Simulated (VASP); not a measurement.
A 63-atom supercell of SiC (zinc blende) holds N on the C site with a neighbouring Si vacancy in charge state +1. It is relaxed twice, with the total moment held at 0 and at 2 μB. Method: PBE GGA, VASP's PBE PAW potentials (set 64) (plane waves; VASP 6.6.1). Settings: PREC = Normal, LREAL = Auto, ISYM = 0, NELECT = 252.0, EDIFF = 1E-5, 400 eV cut-off, 1×1×1 Γ-centred mesh, Gaussian smearing of 0.050 eV, potentials Si C N.

The cell is charged, with a uniform compensating background. The supercell is sampled at Γ alone, which is coarse: total energies, pressure and levels can be off, energies of defects by several tenths of an eV.

Which spin state lies lower, and by how much?

The state with 0 μB lies lower, by 0.27 eV.

The cell is a supercell with a defect, built from SiC (zinc blende).
